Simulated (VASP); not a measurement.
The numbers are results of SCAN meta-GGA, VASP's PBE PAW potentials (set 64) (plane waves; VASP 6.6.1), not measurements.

VASP input:

File KPOINTS:
```
Automatic mesh
0
Gamma
7 7 2
0 0 0
```

INCAR:
```
SYSTEM = MoSe2
PREC = Accurate
ENCUT = 520
EDIFF = 1E-6
NELM = 100
ALGO = Normal
LREAL = .FALSE.
LASPH = .TRUE.
ISMEAR = 0
SIGMA = 0.05
METAGGA = SCAN
LMIXTAU = .TRUE.
LMAXMIX = 4
LWAVE = .FALSE.
LCHARG = .FALSE.
IBRION = 2
ISIF = 3
NSW = 60
EDIFFG = -0.02
```

File POSCAR:
```
MoSe2
1.0
  1.6356786007  -2.8330788556   0.0000000000
  1.6356786007   2.8330788556   0.0000000000
  0.0000000000   0.0000000000  12.9449809166
Mo Se
2 4
Cartesian
  1.6356786007   0.9443615073   3.2362452292
  1.6356786007  -0.9443615073   9.7087356874
  1.6356786007   0.9443615073  11.3761091816
  1.6356786007  -0.9443615073   4.9036187233
  1.6356786007  -0.9443615073   1.5688717350
  1.6356786007   0.9443615073   8.0413621933
```

POTCAR, in this order: Mo_sv Se (PBE.64 set). Program: vasp_std.

What VASP printed:

**OUTCAR**
```
 ion  position               nearest neighbor table
   1  0.333  0.667  0.250-   4 2.52   5 2.52   4 2.52   5 2.52   4 2.52   5 2.52
   2  0.667  0.333  0.750-   3 2.52   6 2.52   3 2.52   6 2.52   3 2.52   6 2.52
   3  0.333  0.667  0.879-   2 2.52   2 2.52   2 2.52
   4  0.667  0.333  0.379-   1 2.52   1 2.52   1 2.52
   5  0.667  0.333  0.121-   1 2.52   1 2.52   1 2.52
   6  0.333  0.667  0.621-   2 2.52   2 2.52   2 2.52
  LATTYP: Found a hexagonal cell.
 ALAT       =     3.2713575602
 C/A-ratio  =     3.9570669602
 Subroutine PRICEL returns:
 Original cell was already a primitive cell.
 Subroutine GETGRP returns: Found 24 space group operations
The static configuration has the point symmetry D_3d.
 The point group associated with its full space group is D_6h.
The dynamic configuration has the point symmetry D_3d.
 Subroutine INISYM returns: Found 24 space group operations
 Subroutine IBZKPT returns following result:
 Found     16 irreducible k-points:

 Following reciprocal coordinates:
            Coordinates               Weight
  0.000000  0.000000  0.000000      1.000000
  0.142857 -0.000000  0.000000      6.000000
  0.285714  0.000000  0.000000      6.000000
  0.428571  0.000000  0.000000      6.000000
  0.142857  0.142857  0.000000      6.000000
  0.285714  0.142857  0.000000     12.000000
  0.428571  0.142857  0.000000      6.000000
  0.285714  0.285714  0.000000      6.000000
  0.000000  0.000000  0.500000      1.000000
  0.142857 -0.000000  0.500000      6.000000
  0.285714  0.000000  0.500000      6.000000
  0.428571  0.000000  0.500000      6.000000
  0.142857  0.142857  0.500000      6.000000
  0.285714  0.142857  0.500000     12.000000
  0.428571  0.142857  0.500000      6.000000
  0.285714  0.285714  0.500000      6.000000
   k-points           NKPTS =     16   k-points in BZ     NKDIM =     16   number of bands    NBANDS=     31
   number of dos      NEDOS =    301   number of ions     NIONS =      6
...
```

OSZICAR:
```
...
DAV:   5    -0.154235643651E+03   -0.22759E-03   -0.12115E-03  1172   0.279E-01    0.502E-02
DAV:   6    -0.154235978045E+03   -0.33439E-03   -0.63644E-04   999   0.253E-01    0.166E-02
DAV:   7    -0.154235938473E+03    0.39572E-04   -0.17649E-04  1158   0.118E-01    0.142E-02
DAV:   8    -0.154236005685E+03   -0.67213E-04   -0.92743E-05  1115   0.927E-02    0.471E-03
DAV:   9    -0.154235990765E+03    0.14920E-04   -0.19217E-05  1083   0.398E-02    0.328E-03
DAV:  10    -0.154235992154E+03   -0.13890E-05   -0.20191E-05  1006   0.384E-02    0.105E-03
DAV:  11    -0.154235989771E+03    0.23827E-05   -0.14294E-05   878   0.326E-02    0.686E-04
DAV:  12    -0.154235988566E+03    0.12051E-05   -0.13613E-06   796   0.100E-02    0.330E-04
DAV:  13    -0.154235988367E+03    0.19933E-06   -0.12298E-07   531   0.300E-03
   4 F= -.15423599E+03 E0= -.15423599E+03  d E =-.104356E-01
       N       E                     dE             d eps       ncg     rms          rms(c)
DAV:   1    -0.154236062475E+03   -0.73908E-04   -0.38616E-03  1043   0.410E-01    0.489E-02
DAV:   2    -0.154236003908E+03    0.58567E-04   -0.25304E-04  1041   0.108E-01    0.219E-02
DAV:   3    -0.154236009699E+03   -0.57918E-05   -0.22589E-05  1168   0.332E-02    0.140E-02
DAV:   4    -0.154236003676E+03    0.60238E-05   -0.97480E-06  1041   0.223E-02    0.990E-03
DAV:   5    -0.154236016106E+03   -0.12431E-04   -0.31974E-06   820   0.164E-02    0.202E-03
DAV:   6    -0.154236006738E+03    0.93679E-05   -0.15168E-06   545   0.122E-02    0.764E-04
DAV:   7    -0.154236013707E+03   -0.69683E-05   -0.64975E-07   517   0.844E-03    0.433E-04
DAV:   8    -0.154236008759E+03    0.49478E-05   -0.40034E-07   503   0.656E-03    0.319E-04
DAV:   9    -0.154236009777E+03   -0.10176E-05   -0.11424E-07   496   0.336E-03    0.121E-04
DAV:  10    -0.154236009794E+03   -0.17278E-07   -0.29234E-08   496   0.165E-03
   5 F= -.15423601E+03 E0= -.15423601E+03  d E =-.104570E-01
       N       E                     dE             d eps       ncg     rms          rms(c)
DAV:   1    -0.154261697117E+03   -0.25687E-01   -0.98537E-01   992   0.650E+00    0.999E-01
DAV:   2    -0.154245256657E+03    0.16440E-01   -0.16733E-01  1128   0.245E+00    0.499E-01
DAV:   3    -0.154241247069E+03    0.40096E-02   -0.25073E-02  1135   0.910E-01    0.196E-01
DAV:   4    -0.154242165494E+03   -0.91842E-03   -0.14005E-02   992   0.102E+00    0.893E-02
DAV:   5    -0.154242963029E+03   -0.79753E-03   -0.13303E-02   992   0.102E+00    0.687E-02
DAV:   6    -0.154242312806E+03    0.65022E-03   -0.10040E-02   992   0.833E-01    0.271E-02
DAV:   7    -0.154242022002E+03    0.29080E-03   -0.28267E-03   992   0.414E-01    0.112E-02
DAV:   8    -0.154242025113E+03   -0.31112E-05   -0.17598E-04  1076   0.137E-01    0.657E-03
DAV:   9    -0.154242041058E+03   -0.15945E-04   -0.55273E-05  1020   0.770E-02    0.497E-03
DAV:  10    -0.154242007007E+03    0.34051E-04   -0.13522E-04   992   0.995E-02    0.272E-03
DAV:  11    -0.154242007448E+03   -0.44085E-06   -0.10937E-05   942   0.254E-02    0.200E-03
DAV:  12    -0.154242007110E+03    0.33823E-06   -0.63992E-07   587   0.775E-03
   6 F= -.15424201E+03 E0= -.15424201E+03  d E =-.599732E-02
       N       E                     dE             d eps       ncg     rms          rms(c)
DAV:   1    -0.154425256339E+03   -0.18325E+00   -0.87725E+00   999   0.194E+01    0.300E+00
DAV:   2    -0.154289775756E+03    0.13548E+00   -0.15884E+00  1150   0.751E+00    0.154E+00
DAV:   3    -0.154241636594E+03    0.48139E-01   -0.23234E-01  1149   0.253E+00    0.588E-01
DAV:   4    -0.154251240350E+03   -0.96038E-02   -0.67552E-02   992   0.220E+00    0.279E-01
DAV:   5    -0.154251712573E+03   -0.47222E-03   -0.32876E-02   992   0.179E+00    0.179E-01
DAV:   6    -0.154257805946E+03   -0.60934E-02   -0.46620E-02   992   0.213E+00    0.982E-02
DAV:   7    -0.154254115565E+03    0.36904E-02   -0.22137E-02   992   0.154E+00    0.359E-02
DAV:   8    -0.154253969701E+03    0.14586E-03   -0.11522E-03  1139   0.268E-01    0.193E-02
DAV:   9    -0.154253973199E+03   -0.34976E-05   -0.15839E-05  1104   0.224E-02    0.179E-02
DAV:  10    -0.154254095017E+03   -0.12182E-03   -0.89132E-04   992   0.256E-01    0.234E-02
DAV:  11    -0.154254134032E+03   -0.39015E-04   -0.28394E-05  1165   0.380E-02    0.238E-02
DAV:  12    -0.154254091313E+03    0.42719E-04   -0.61304E-04  1016   0.191E-01    0.538E-02
DAV:  13    -0.154254269159E+03   -0.17785E-03   -0.82961E-04   992   0.257E-01    0.818E-02
DAV:  14    -0.154254164680E+03    0.10448E-03   -0.67715E-04   992   0.262E-01    0.541E-02
DAV:  15    -0.154254147490E+03    0.17190E-04   -0.59340E-04   992   0.215E-01    0.296E-02
DAV:  16    -0.154254111155E+03    0.36335E-04   -0.77896E-05   992   0.805E-02    0.275E-02
DAV:  17    -0.154254117716E+03   -0.65607E-05   -0.11292E-05   864   0.326E-02    0.250E-02
DAV:  18    -0.154254104149E+03    0.13567E-04   -0.26208E-05   992   0.444E-02    0.193E-02
DAV:  19    -0.154254102336E+03    0.18129E-05   -0.33807E-06   917   0.126E-02    0.125E-02
DAV:  20    -0.154254101599E+03    0.73705E-06   -0.43862E-07   496   0.591E-03
   7 F= -.15425410E+03 E0= -.15425410E+03  d E =-.180918E-01
       N       E                     dE             d eps       ncg     rms          rms(c)
DAV:   1    -0.154902039663E+03   -0.64794E+00   -0.34425E+01   992   0.382E+01    0.603E+00
DAV:   2    -0.154426643095E+03    0.47540E+00   -0.68850E+00  1143   0.154E+01    0.317E+00
DAV:   3    -0.154204545145E+03    0.22210E+00   -0.95836E-01  1126   0.494E+00    0.120E+00
DAV:   4    -0.154240876313E+03   -0.36331E-01   -0.19651E-01   992   0.341E+00    0.551E-01
DAV:   5    -0.154240798480E+03    0.77833E-04   -0.67680E-02   992   0.256E+00    0.327E-01
DAV:   6    -0.154251146999E+03   -0.10349E-01   -0.90588E-02   992   0.307E+00    0.139E-01
DAV:   7    -0.154256793848E+03   -0.56468E-02   -0.59094E-02   992   0.253E+00    0.680E-02
DAV:   8    -0.154257785726E+03   -0.99188E-03   -0.32403E-03  1104   0.533E-01    0.436E-02
DAV:   9    -0.154257865868E+03   -0.80141E-04   -0.82084E-04  1034   0.227E-01    0.384E-02
DAV:  10    -0.154258518406E+03   -0.65254E-03   -0.10510E-03  1006   0.248E-01    0.260E-02
DAV:  11    -0.154258313917E+03    0.20449E-03   -0.36236E-03   992   0.464E-01    0.164E-02
DAV:  12    -0.154258370755E+03   -0.56839E-04   -0.97154E-05  1135   0.864E-02    0.116E-02
DAV:  13    -0.154258330589E+03    0.40166E-04   -0.20449E-05  1032   0.466E-02    0.897E-03
DAV:  14    -0.154258242738E+03    0.87852E-04   -0.39189E-04   992   0.159E-01    0.405E-03
DAV:  15    -0.154258220415E+03    0.22323E-04   -0.91224E-05   992   0.978E-02    0.323E-03
DAV:  16    -0.154258218609E+03    0.18061E-05   -0.46222E-06   934   0.221E-02    0.152E-03
DAV:  17    -0.154258219243E+03   -0.63377E-06   -0.14111E-06   768   0.106E-02
   8 F= -.15425822E+03 E0= -.15425822E+03  d E =-.222094E-01
       N       E                     dE             d eps       ncg     rms          rms(c)
DAV:   1    -0.154288817903E+03   -0.30599E-01   -0.14794E+00   999   0.783E+00    0.119E+00
DAV:   2    -0.154261737984E+03    0.27080E-01   -0.22347E-01  1120   0.289E+00    0.579E-01
DAV:   3    -0.154259564132E+03    0.21739E-02   -0.37197E-02  1128   0.117E+00    0.242E-01
DAV:   4    -0.154258368478E+03    0.11957E-02   -0.23611E-02   992   0.127E+00    0.107E-01
DAV:   5    -0.154261746983E+03   -0.33785E-02   -0.23027E-02   992   0.123E+00    0.918E-02
DAV:   6    -0.154258672242E+03    0.30747E-02   -0.15521E-02   992   0.935E-01    0.393E-02
DAV:   7    -0.154258816397E+03   -0.14415E-03   -0.82144E-04  1083   0.240E-01    0.129E-02
DAV:   8    -0.154258793075E+03    0.23322E-04   -0.25490E-04   999   0.158E-01    0.468E-03
DAV:   9    -0.154258804150E+03   -0.11074E-04   -0.53999E-05  1048   0.653E-02    0.251E-03
DAV:  10    -0.154258802839E+03    0.13107E-05   -0.27341E-05   992   0.419E-02    0.141E-03
DAV:  11    -0.154258802684E+03    0.15464E-06   -0.28765E-06   930   0.141E-02
   9 F= -.15425880E+03 E0= -.15425880E+03  d E =-.227929E-01
```

### OUTCAR
```
------------------------ aborting loop because EDIFF is reached ----------------------------------------
  FORCE on cell =-STRESS in cart. coord.  units (eV):
  Direction    XX          YY          ZZ          XY          YZ          ZX
  --------------------------------------------------------------------------------------
  Total       -0.1170648     -0.1170649     -0.0612922     -0.0000000     -0.0000000      0.0000000
  in kB       -1.4612752     -1.4612757     -0.7650873     -0.0000000     -0.0000000      0.0000000
  external PRESSURE =      -1.2292127 kB  Pullay stress =       0.0000000 kB
  volume of cell :      128.35
      direct lattice vectors                 reciprocal lattice vectors
     1.653239415 -2.863495091 -0.000000000     0.302436535 -0.174611789 -0.000000000
     1.653239415  2.863495091  0.000000000     0.302436535  0.174611789 -0.000000000
     0.000000000 -0.000000000 13.556350439    -0.000000000 -0.000000000  0.073766166
 POSITION                                       TOTAL-FORCE (eV/Angst)
 -----------------------------------------------------------------------------------
      1.65324      0.95450      3.38909         0.000000      0.000000      0.000000
      1.65324     -0.95450     10.16726         0.000000     -0.000000      0.000000
      1.65324      0.95450     11.82223        -0.000000      0.000000     -0.001593
      1.65324     -0.95450      5.04406        -0.000000     -0.000000     -0.001593
      1.65324     -0.95450      1.73412         0.000000     -0.000000      0.001593
      1.65324      0.95450      8.51229        -0.000000      0.000000      0.001593
 -----------------------------------------------------------------------------------
    total drift:                               -0.000000      0.001561     -0.000029
  FREE ENERGIE OF THE ION-ELECTRON SYSTEM (eV)
  ---------------------------------------------------
  free  energy   TOTEN  =      -154.2588026843 eV

  energy  without entropy=     -154.2588026843  energy(sigma->0) =     -154.25880268

 reached required accuracy - stopping structural energy minimisation
```
(Selected blocks of OUTCAR.)

**CONTCAR**
```
MoSe2
   1.00000000000000
     1.6532394147794205   -2.8634950908521102   -0.0000000000000000
     1.6532394147794205    2.8634950908521102    0.0000000000000000
     0.0000000000000000   -0.0000000000000000   13.5563504388931548
  Mo              Se
     2     4
Direct
     0.3333330000000032    0.6666669999999968    0.2500000000000000
     0.6666669999999968    0.3333330000000032    0.7500000000000000
     0.3333330000000032    0.6666669999999968    0.8720809233397584
     0.6666669999999968    0.3333330000000032    0.3720809233397583
     0.6666669999999968    0.3333330000000032    0.1279190766602417
     0.3333330000000032    0.6666669999999968    0.6279190766602416
```

Energy and stress use the plane-wave basis of the starting cell.

The compound is MoSe2 in the 2H layered structure. This run relaxes it. Symmetry was kept, so distortions that lower it aren't found. The start is the result of an earlier pass.
